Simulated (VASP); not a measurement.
All values below come from PBE GGA, VASP's PBE PAW potentials (set 64) (plane waves; VASP).

Input for VASP

INCAR:
```
SYSTEM = Ir
PREC = Accurate; ENCUT = 400; LREAL = .False.
LASPH = .True.
EDIFF = 1E-7; NELM = 100; ALGO = Normal
LMAXMIX = 6
ISMEAR = 1; SIGMA = 0.1
GGA = PE
IBRION = 6; NSW = 1; ISIF = 2
POTIM = 0.015; NFREE = 2
LWAVE = .False.; LCHARG = .False.
LPHON_DISPERSION = .True.
```

POSCAR:
```
Ir
1
  0.0000000000   7.8963432604   7.8963432604
  7.8963432604   0.0000000000   7.8963432604
  7.8963432604   7.8963432604   0.0000000000
Ir
64
Direct
  0.0000000000   0.0000000000   0.0000000000
  0.0000000000   0.0000000000   0.2500000000
  0.0000000000   0.0000000000   0.5000000000
  0.0000000000   0.0000000000   0.7500000000
  0.0000000000   0.2500000000   0.0000000000
  0.0000000000   0.2500000000   0.2500000000
  0.0000000000   0.2500000000   0.5000000000
  0.0000000000   0.2500000000   0.7500000000
  0.0000000000   0.5000000000   0.0000000000
  0.0000000000   0.5000000000   0.2500000000
  0.0000000000   0.5000000000   0.5000000000
  0.0000000000   0.5000000000   0.7500000000
  0.0000000000   0.7500000000   0.0000000000
  0.0000000000   0.7500000000   0.2500000000
  0.0000000000   0.7500000000   0.5000000000
  0.0000000000   0.7500000000   0.7500000000
  0.2500000000   0.0000000000   0.0000000000
  0.2500000000   0.0000000000   0.2500000000
  0.2500000000   0.0000000000   0.5000000000
  0.2500000000   0.0000000000   0.7500000000
  0.2500000000   0.2500000000   0.0000000000
  0.2500000000   0.2500000000   0.2500000000
  0.2500000000   0.2500000000   0.5000000000
  0.2500000000   0.2500000000   0.7500000000
  0.2500000000   0.5000000000   0.0000000000
  0.2500000000   0.5000000000   0.2500000000
  0.2500000000   0.5000000000   0.5000000000
  0.2500000000   0.5000000000   0.7500000000
  0.2500000000   0.7500000000   0.0000000000
  0.2500000000   0.7500000000   0.2500000000
  0.2500000000   0.7500000000   0.5000000000
  0.2500000000   0.7500000000   0.7500000000
  0.5000000000   0.0000000000   0.0000000000
  0.5000000000   0.0000000000   0.2500000000
  0.5000000000   0.0000000000   0.5000000000
  0.5000000000   0.0000000000   0.7500000000
  0.5000000000   0.2500000000   0.0000000000
  0.5000000000   0.2500000000   0.2500000000
  0.5000000000   0.2500000000   0.5000000000
  0.5000000000   0.2500000000   0.7500000000
  0.5000000000   0.5000000000   0.0000000000
  0.5000000000   0.5000000000   0.2500000000
  0.5000000000   0.5000000000   0.5000000000
  0.5000000000   0.5000000000   0.7500000000
  0.5000000000   0.7500000000   0.0000000000
  0.5000000000   0.7500000000   0.2500000000
  0.5000000000   0.7500000000   0.5000000000
  0.5000000000   0.7500000000   0.7500000000
  0.7500000000   0.0000000000   0.0000000000
  0.7500000000   0.0000000000   0.2500000000
  0.7500000000   0.0000000000   0.5000000000
  0.7500000000   0.0000000000   0.7500000000
  0.7500000000   0.2500000000   0.0000000000
  0.7500000000   0.2500000000   0.2500000000
  0.7500000000   0.2500000000   0.5000000000
  0.7500000000   0.2500000000   0.7500000000
  0.7500000000   0.5000000000   0.0000000000
  0.7500000000   0.5000000000   0.2500000000
  0.7500000000   0.5000000000   0.5000000000
  0.7500000000   0.5000000000   0.7500000000
  0.7500000000   0.7500000000   0.0000000000
  0.7500000000   0.7500000000   0.2500000000
  0.7500000000   0.7500000000   0.5000000000
  0.7500000000   0.7500000000   0.7500000000
```

### KPOINTS
```
Automatic mesh
0
Gamma
3 3 3
0 0 0
```

**QPOINTS**
```
k-points along high-symmetry lines
13
Line-mode
Cartesian
  0.000000   0.000000   0.000000 ! GAMMA
  0.000000   0.253282  -0.000000 ! X

  0.000000   0.253282  -0.000000 ! X
  0.063320   0.253282   0.063320 ! U

  0.189961   0.189961  -0.000000 ! K
  0.000000   0.000000   0.000000 ! GAMMA

  0.000000   0.000000   0.000000 ! GAMMA
  0.126641   0.126641   0.126641 ! L

  0.126641   0.126641   0.126641 ! L
  0.126641   0.253282  -0.000000 ! W

  0.126641   0.253282  -0.000000 ! W
  0.000000   0.253282  -0.000000 ! X
```

POTCAR, in this order: Ir (PBE.64 set). Program: vasp_std.

The resulting files:

OUTCAR:
```
 ion  position               nearest neighbor table
   1  0.000  0.000  0.000-   2 2.79   4 2.79   5 2.79   8 2.79  13 2.79  14 2.79  17 2.79  20 2.79
                            29 2.79  49 2.79  50 2.79  53 2.79
   2  0.000  0.000  0.250-   1 2.79   3 2.79   5 2.79   6 2.79  14 2.79  15 2.79  17 2.79  18 2.79
                            30 2.79  50 2.79  51 2.79  54 2.79
   3  0.000  0.000  0.500-   2 2.79   4 2.79   6 2.79   7 2.79  15 2.79  16 2.79  18 2.79  19 2.79
                            31 2.79  51 2.79  52 2.79  55 2.79
   4  0.000  0.000  0.750-   1 2.79   3 2.79   7 2.79   8 2.79  13 2.79  16 2.79  19 2.79  20 2.79
                            32 2.79  49 2.79  52 2.79  56 2.79
   5  0.000  0.250  0.000-   1 2.79   2 2.79   6 2.79   8 2.79   9 2.79  12 2.79  17 2.79  21 2.79
                            24 2.79  53 2.79  54 2.79  57 2.79
   6  0.000  0.250  0.250-   2 2.79   3 2.79   5 2.79   7 2.79   9 2.79  10 2.79  18 2.79  21 2.79
                            22 2.79  54 2.79  55 2.79  58 2.79
   7  0.000  0.250  0.500-   3 2.79   4 2.79   6 2.79   8 2.79  10 2.79  11 2.79  19 2.79  22 2.79
                            23 2.79  55 2.79  56 2.79  59 2.79
   8  0.000  0.250  0.750-   1 2.79   4 2.79   5 2.79   7 2.79  11 2.79  12 2.79  20 2.79  23 2.79
                            24 2.79  53 2.79  56 2.79  60 2.79
   9  0.000  0.500  0.000-   5 2.79   6 2.79  10 2.79  12 2.79  13 2.79  16 2.79  21 2.79  25 2.79
                            28 2.79  57 2.79  58 2.79  61 2.79
  10  0.000  0.500  0.250-   6 2.79   7 2.79   9 2.79  11 2.79  13 2.79  14 2.79  22 2.79  25 2.79
                            26 2.79  58 2.79  59 2.79  62 2.79
  11  0.000  0.500  0.500-   7 2.79   8 2.79  10 2.79  12 2.79  14 2.79  15 2.79  23 2.79  26 2.79
                            27 2.79  59 2.79  60 2.79  63 2.79
  12  0.000  0.500  0.750-   5 2.79   8 2.79   9 2.79  11 2.79  15 2.79  16 2.79  24 2.79  27 2.79
                            28 2.79  57 2.79  60 2.79  64 2.79
  13  0.000  0.750  0.000-   1 2.79   4 2.79   9 2.79  10 2.79  14 2.79  16 2.79  25 2.79  29 2.79
                            32 2.79  49 2.79  61 2.79  62 2.79
  14  0.000  0.750  0.250-   1 2.79   2 2.79  10 2.79  11 2.79  13 2.79  15 2.79  26 2.79  29 2.79
                            30 2.79  50 2.79  62 2.79  63 2.79
  15  0.000  0.750  0.500-   2 2.79   3 2.79  11 2.79  12 2.79  14 2.79  16 2.79  27 2.79  30 2.79
                            31 2.79  51 2.79  63 2.79  64 2.79
  16  0.000  0.750  0.750-   3 2.79   4 2.79   9 2.79  12 2.79  13 2.79  15 2.79  28 2.79  31 2.79
                            32 2.79  52 2.79  61 2.79  64 2.79
  17  0.250  0.000  0.000-   1 2.79   2 2.79   5 2.79  18 2.79  20 2.79  21 2.79  24 2.79  29 2.79
                            30 2.79  33 2.79  36 2.79  45 2.79
  18  0.250  0.000  0.250-   2 2.79   3 2.79   6 2.79  17 2.79  19 2.79  21 2.79  22 2.79  30 2.79
                            31 2.79  33 2.79  34 2.79  46 2.79
  19  0.250  0.000  0.500-   3 2.79   4 2.79   7 2.79  18 2.79  20 2.79  22 2.79  23 2.79  31 2.79
                            32 2.79  34 2.79  35 2.79  47 2.79
  20  0.250  0.000  0.750-   1 2.79   4 2.79   8 2.79  17 2.79  19 2.79  23 2.79  24 2.79  29 2.79
...
```

### OSZICAR
```
       N       E                     dE             d eps       ncg     rms          rms(c)
DAV:   1     0.566923106535E+04    0.56692E+04   -0.21309E+05  2760   0.135E+03
DAV:   2    -0.119514172806E+03   -0.57887E+04   -0.56176E+04  2760   0.479E+02
DAV:   3    -0.559516936392E+03   -0.44000E+03   -0.38570E+03  3448   0.121E+02
DAV:   4    -0.600667721705E+03   -0.41151E+02   -0.38963E+02  4048   0.335E+01
DAV:   5    -0.602283420134E+03   -0.16157E+01   -0.15696E+01  3712   0.560E+00    0.960E+01
DAV:   6    -0.569293691618E+03    0.32990E+02   -0.76146E+01  3424   0.223E+01    0.377E+01
DAV:   7    -0.564495799176E+03    0.47979E+01   -0.22873E+01  3895   0.112E+01    0.121E+01
DAV:   8    -0.564193509951E+03    0.30229E+00   -0.41894E-01  3767   0.125E+00    0.281E+00
DAV:   9    -0.564154345473E+03    0.39164E-01   -0.12246E-01  3199   0.100E+00    0.147E-01
DAV:  10    -0.564155128543E+03   -0.78307E-03   -0.37819E-03  4271   0.120E-01    0.112E-01
DAV:  11    -0.564155215479E+03   -0.86937E-04   -0.27008E-04  3870   0.352E-02    0.346E-03
DAV:  12    -0.564155217227E+03   -0.17479E-05   -0.10688E-05  3703   0.366E-03    0.284E-03
DAV:  13    -0.564155215609E+03    0.16187E-05   -0.46741E-07  2288   0.850E-04    0.431E-04
DAV:  14    -0.564155215686E+03   -0.77380E-07   -0.70872E-08  1926   0.413E-04
   1 F= -.56415522E+03 E0= -.56417224E+03  d E =0.510822E-01
 Found     1 degrees of freedom:
       N       E                     dE             d eps       ncg     rms          rms(c)
DAV:   1    -0.564152890460E+03    0.23251E-02   -0.93827E-01  4172   0.134E+00    0.111E-01
DAV:   2    -0.564154102802E+03   -0.12123E-02   -0.12063E-02  5143   0.244E-01    0.145E-01
DAV:   3    -0.564154043095E+03    0.59707E-04   -0.74485E-04  6288   0.855E-02    0.872E-02
DAV:   4    -0.564153996011E+03    0.47083E-04   -0.98168E-05  6112   0.315E-02    0.798E-02
DAV:   5    -0.564153973190E+03    0.22821E-04   -0.19912E-04  6392   0.438E-02    0.718E-02
DAV:   6    -0.564153932764E+03    0.40426E-04   -0.14916E-04  6592   0.454E-02    0.307E-02
DAV:   7    -0.564153924720E+03    0.80440E-05   -0.39229E-05  6712   0.250E-02    0.120E-02
DAV:   8    -0.564153923964E+03    0.75666E-06   -0.68591E-06  6504   0.945E-03    0.827E-03
DAV:   9    -0.564153923303E+03    0.66031E-06   -0.20069E-06  6560   0.588E-03    0.405E-03
DAV:  10    -0.564153923269E+03    0.34706E-07   -0.95836E-07  5736   0.307E-03
   2 F= -.56415392E+03 E0= -.56417094E+03  d E =0.510390E-01
       N       E                     dE             d eps       ncg     rms          rms(c)
DAV:   1    -0.564150080992E+03    0.38423E-02   -0.33393E+00  4156   0.238E+00    0.254E-01
DAV:   2    -0.564154790983E+03   -0.47100E-02   -0.47074E-02  5517   0.496E-01    0.317E-01
DAV:   3    -0.564154381136E+03    0.40985E-03   -0.26837E-03  6472   0.191E-01    0.172E-01
DAV:   4    -0.564154176028E+03    0.20511E-03   -0.54793E-04  6320   0.803E-02    0.155E-01
DAV:   5    -0.564154103857E+03    0.72172E-04   -0.73680E-04  6536   0.898E-02    0.138E-01
DAV:   6    -0.564153972662E+03    0.13119E-03   -0.55473E-04  6600   0.882E-02    0.683E-02
DAV:   7    -0.564153927934E+03    0.44729E-04   -0.16360E-04  6800   0.524E-02    0.215E-02
DAV:   8    -0.564153927209E+03    0.72431E-06   -0.32940E-05  6496   0.201E-02    0.186E-02
DAV:   9    -0.564153923537E+03    0.36720E-05   -0.11022E-05  6720   0.136E-02    0.774E-03
DAV:  10    -0.564153923554E+03   -0.17164E-07   -0.34287E-06  6376   0.663E-03    0.601E-03
DAV:  11    -0.564153923285E+03    0.26973E-06   -0.11954E-06  5936   0.469E-03    0.342E-03
DAV:  12    -0.564153923175E+03    0.10933E-06   -0.21798E-07  2696   0.234E-03    0.147E-03
DAV:  13    -0.564153923175E+03    0.45111E-09   -0.13175E-07  2330   0.107E-03
   3 F= -.56415392E+03 E0= -.56417094E+03  d E =0.510390E-01
```

File OUTCAR:
```
------------------------ aborting loop because EDIFF is reached ----------------------------------------
  FORCE on cell =-STRESS in cart. coord.  units (eV):
  Direction    XX          YY          ZZ          XY          YZ          ZX
  --------------------------------------------------------------------------------------
  Total     -109.3923925   -109.3976245   -109.3976245      0.0000000      0.0000000      0.0000000
  in kB     -177.9875602   -177.9960730   -177.9960730      0.0000000      0.0000000      0.0000000
  external PRESSURE =    -177.9932354 kB  Pullay stress =       0.0000000 kB
  volume of cell :      984.71
      direct lattice vectors                 reciprocal lattice vectors
     0.000000000  7.896343260  7.896343260    -0.063320449  0.063320449  0.063320449
     7.896343260  0.000000000  7.896343260     0.063320449 -0.063320449  0.063320449
     7.896343260  7.896343260  0.000000000     0.063320449  0.063320449 -0.063320449
 POSITION                                       TOTAL-FORCE (eV/Angst)
 -----------------------------------------------------------------------------------
     -0.01500      0.00000      0.00000         0.172462      0.000000     -0.000000
      1.97409      1.97409      0.00000        -0.015250     -0.014423     -0.000000
      3.94817      3.94817      0.00000        -0.003879     -0.003713     -0.000000
      5.92226      5.92226      0.00000        -0.016431     -0.015770     -0.000000
      1.97409      0.00000      1.97409        -0.015250      0.000000     -0.014423
      3.94817      1.97409      1.97409        -0.001862     -0.001371     -0.001371
      5.92226      3.94817      1.97409        -0.000902     -0.001416      0.000574
      7.89634      5.92226      1.97409         0.001448      0.000185     -0.000185
      3.94817      0.00000      3.94817        -0.003879      0.000000     -0.003713
      5.92226      1.97409      3.94817        -0.000902      0.000574     -0.001416
      7.89634      3.94817      3.94817        -0.000442      0.000000     -0.000000
      9.87043      5.92226      3.94817        -0.000829      0.000585     -0.001416
      5.92226      0.00000      5.92226        -0.016431      0.000000     -0.015770
      7.89634      1.97409      5.92226         0.001448     -0.000185      0.000185
      9.87043      3.94817      5.92226        -0.000829     -0.001416      0.000585
     11.84451      5.92226      5.92226        -0.001878     -0.001461     -0.001461
      0.00000      1.97409      1.97409         0.001448     -0.000185     -0.000185
      1.97409      3.94817      1.97409        -0.000829     -0.001416     -0.000585
      3.94817      5.92226      1.97409        -0.001878     -0.001461      0.001461
      5.92226      7.89634      1.97409        -0.016431      0.000000      0.015770
      1.97409      1.97409      3.94817        -0.000829     -0.000585     -0.001416
      3.94817      3.94817      3.94817        -0.001655      0.000000     -0.000000
      5.92226      5.92226      3.94817        -0.000902     -0.000574      0.001416
      7.89634      7.89634      3.94817         0.003961      0.000000      0.000016
      3.94817      1.97409      5.92226        -0.001878      0.001461     -0.001461
      5.92226      3.94817      5.92226        -0.000902      0.001416     -0.000574
      7.89634      5.92226      5.92226         0.000375     -0.000026     -0.000026
      9.87043      7.89634      5.92226         0.000128      0.000000     -0.001008
      5.92226      1.97409      7.89634        -0.016431      0.015770     -0.000000
      7.89634      3.94817      7.89634         0.003961      0.000016     -0.000000
      9.87043      5.92226      7.89634         0.000128     -0.001008     -0.000000
     11.84451      7.89634      7.89634        -0.010322      0.000000     -0.000000
      0.00000      3.94817      3.94817        -0.000442      0.000000     -0.000000
      1.97409      5.92226      3.94817        -0.000829      0.000585      0.001416
      3.94817      7.89634      3.94817        -0.003879      0.000000      0.003713
      5.92226      9.87043      3.94817        -0.000902      0.000574      0.001416
      1.97409      3.94817      5.92226        -0.000829      0.001416      0.000585
      3.94817      5.92226      5.92226        -0.001862      0.001371      0.001371
      5.92226      7.89634      5.92226         0.000110      0.000000      0.000977
      7.89634      9.87043      5.92226         0.000375      0.000026     -0.000026
      3.94817      3.94817      7.89634        -0.003879      0.003713     -0.000000
      5.92226      5.92226      7.89634         0.000110      0.000977     -0.000000
      7.89634      7.89634      7.89634        -0.000875      0.000000     -0.000000
      9.87043      9.87043      7.89634         0.000128      0.001008     -0.000000
      5.92226      3.94817      9.87043        -0.000902      0.001416      0.000574
      7.89634      5.92226      9.87043         0.000375     -0.000026      0.000026
      9.87043      7.89634      9.87043         0.000128      0.000000      0.001008
     11.84451      9.87043      9.87043        -0.001878      0.001461      0.001461
      0.00000      5.92226      5.92226         0.001448      0.000185      0.000185
      1.97409      7.89634      5.92226        -0.015250      0.000000      0.014423
      3.94817      9.87043      5.92226        -0.001862     -0.001371      0.001371
      5.92226     11.84451      5.92226        -0.000902     -0.001416     -0.000574
      1.97409      5.92226      7.89634        -0.015250      0.014423     -0.000000
      3.94817      7.89634      7.89634        -0.010105      0.000000     -0.000000
      5.92226      9.87043      7.89634         0.000110     -0.000977     -0.000000
      7.89634     11.84451      7.89634         0.003961     -0.000016     -0.000000
      3.94817      5.92226      9.87043        -0.001862      0.001371     -0.001371
      5.92226      7.89634      9.87043         0.000110      0.000000     -0.000977
      7.89634      9.87043      9.87043         0.000375      0.000026      0.000026
      9.87043     11.84451      9.87043        -0.000829      0.001416     -0.000585
      5.92226      5.92226     11.84451        -0.000902     -0.000574     -0.001416
      7.89634      7.89634     11.84451         0.003961      0.000000     -0.000016
      9.87043      9.87043     11.84451        -0.000829     -0.000585      0.001416
     11.84451     11.84451     11.84451        -0.001655      0.000000     -0.000000
 -----------------------------------------------------------------------------------
    total drift:                                0.000124     -0.000000     -0.000000
  FREE ENERGIE OF THE ION-ELECTRON SYSTEM (eV)
  ---------------------------------------------------
  free  energy   TOTEN  =      -564.1539231750 eV

  energy  without entropy=     -564.2049621789  energy(sigma->0) =     -564.17093618
```
(Selected blocks of OUTCAR.)

The cell is a 4×4×4 supercell, built from Ir (fcc) and expanded to 15.39 Å³ per atom as one point of a series of phonons against volume, hence the negative pressure.
